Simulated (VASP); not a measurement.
VASP runs on NiSb (NiAs type) share one base input (PBE GGA, plane waves, VASP's PBE PAW potentials (set 64)) and change the settings named in each case.

File KPOINTS:
```
Automatic mesh
0
Gamma
8 8 6
0 0 0
```

INCAR:
```
! general
SYSTEM  = NiSb
PREC    = Accurate
ENCUT   = 400
LREAL   = F
LASPH   = T

! electronic loop
EDIFF   = 1E-6
NELM    = 100
ALGO    = Normal
LMAXMIX = 4

! smearing
ISMEAR  = 1
SIGMA   = 0.1

! functional
GGA     = PE

! ions
ISIF    = 2

! output
LWAVE   = F
LCHARG  = F
```

### POSCAR
```
NiSb
1
    1.9621260000    -3.4300150000     0.0000000000
    1.9621260000     3.4300150000     0.0000000000
    0.0000000000     0.0000000000     5.0886950000
Ni Sb
2 2
Direct
  0.0000000000   0.0000000000   0.5000000000
  0.0000000000   0.0000000000   0.0000000000
  0.3333330000   0.6666670000   0.2500000000
  0.6897540000   0.3564200000   0.7500000000
```

POTCAR, in this order: Ni Sb (PBE.64 set). Program: vasp_std.

```tsv
change	E(σ→0) (eV/atom)	pressure (GPa)	largest force (eV/Å)	−TS (eV)
base run	-5.0636	3.77	0.709	0.0001
LDAU = .TRUE., LDAUJ = 0 0, LDAUL = 2 -1, LDAUTYPE = 2, LDAUU = 1.0 0	-4.7525	2.91	0.685	-0.0001
LDAU = .TRUE., LDAUJ = 0 0, LDAUL = 2 -1, LDAUTYPE = 2, LDAUU = 2.0 0	-4.4505	1.88	0.661	0.0000
LDAU = .TRUE., LDAUJ = 0 0, LDAUL = 2 -1, LDAUTYPE = 2, LDAUU = 3.0 0	-4.1579	0.97	0.638	0.0005
LDAU = .TRUE., LDAUJ = 0 0, LDAUL = 2 -1, LDAUTYPE = 2, LDAUU = 4.0 0	-3.8754	0.02	0.617	0.0009
LDAU = .TRUE., LDAUJ = 0 0, LDAUL = 2 -1, LDAUTYPE = 2, LDAUU = 5.0 0	-3.6034	-1.02	0.596	0.0010
LDAU = .TRUE., LDAUJ = 0 0, LDAUL = 2 -1, LDAUTYPE = 2, LDAUU = 6.0 0	-3.3428	-2.18	0.573	0.0010
LDAU = .TRUE., LDAUJ = 0 0, LDAUL = 2 -1, LDAUTYPE = 2, LDAUU = 8.0 0	-2.8585	-4.55	0.512	0.0008
LDAU = .TRUE., LDAUJ = 0 0, LDAUL = 2 -1, LDAUTYPE = 2, LDAUU = 5.0 0, LMAXMIX = 2	-3.6034	-1.01	0.596	0.0010
```
 Energies of different potentials or functionals have different zeros. Unless said otherwise, spin-orbit coupling is left out, though it shifts the bands of the heavy elements here.

Left out are runs that ran out of time, are held back, or changed the cell or the kind of run, fixed moments of cells without a moment, rows past the twelfth, gaps on odd meshes, pressures of charged cells and columns that move by less than the noise.

The compound is NiSb in the NiAs type structure. The cell was not relaxed at this level, it is distorted from the ideal structure. The run is not spin-polarised, so no magnetic state was tried.
